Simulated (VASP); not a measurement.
Here is the system:

```yaml
crystal:
  lattice:
    - [3.65700, 0.00000, 0.00000]
    - [-1.82850, 3.16705, 0.00000]
    - [0.00000, 0.00000, 10.93282]
  atoms:
    - { symbol: Ge, position: [0.33333, 0.66667, 0.25000] }
    - { symbol: Ge, position: [0.66667, 0.33333, 0.75000] }
    - { symbol: Se, position: [0.33333, 0.66667, 0.59915] }
    - { symbol: Se, position: [0.66667, 0.33333, 0.09915] }
    - { symbol: Se, position: [0.66667, 0.33333, 0.40085] }
    - { symbol: Se, position: [0.33333, 0.66667, 0.90085] }
```

Calculation: PBEsol GGA, VASP's PBE PAW potentials (set 64) (plane waves; VASP). Settings: 400 eV cut-off, 11×11×3 Γ-centred mesh, tetrahedra with Blöchl corrections, potentials Ge_d Se.

Without a dispersion term in the relaxation, distances and binding between the weakly bound layers, chains or molecules are unreliable, and so is what depends on them.

Tabulate the total density of states (states/eV per cell) against energy (eV; zero at the valence-band maximum or, without a gap, the Fermi level).

```
E (eV)  DOS (states/eV)
------  ---------------
-9.96              0.00
-9.75              0.00
-9.64              0.00
-9.43              0.00
-9.33              0.00
-9.12              0.00
-8.91              1.22
-8.80              3.14
-8.59              3.32
-8.38              3.12
-8.28              2.96
-8.07              4.13
-7.96              3.26
-7.75              0.78
-7.54              0.58
-7.44              0.54
-7.23              0.61
-7.02              0.35
-6.92              0.23
-6.71              0.11
-6.60              0.06
-6.39              0.00
-6.18              0.00
-6.08              0.00
-5.87              0.73
-5.66              3.02
-5.55              3.84
-5.34              3.61
-5.24              3.30
-5.03              2.79
-4.82              2.91
-4.71              4.33
-4.50              3.15
-4.39              2.90
-4.18              2.79
-3.98              3.90
-3.87              3.79
-3.66              3.20
-3.45              3.49
-3.35              4.26
-3.14              5.51
-3.03              3.97
-2.82              3.30
-2.61              2.88
-2.51              3.07
-2.30              3.38
-2.09              3.32
-1.98              4.21
-1.77              4.69
-1.67              4.33
-1.46              4.23
-1.25              3.65
-1.14              3.07
-0.93              2.62
-0.83              2.81
-0.62              3.47
-0.41              3.12
-0.30              2.78
-0.09              2.98
0.12               2.28
0.22               3.17
0.43               2.92
0.54               2.90
0.75               3.01
0.96               2.99
1.06               3.11
1.27               2.50
1.48               1.02
1.59               0.89
1.80               0.64
1.90               0.82
2.11               1.25
2.32               1.77
2.43               2.18
2.64               2.65
2.85               3.50
2.95               2.83
3.16               3.47
3.27               5.14
3.48               2.51
```
Within 2 eV below the Fermi level the largest weight inside VASP's projection spheres is Se p.

The structure was generated: GeSe2 was put into the 2H-MoS2 type (P6_3/mmc), which need not be its known phase. It was relaxed first, which changed the volume by +18 %.
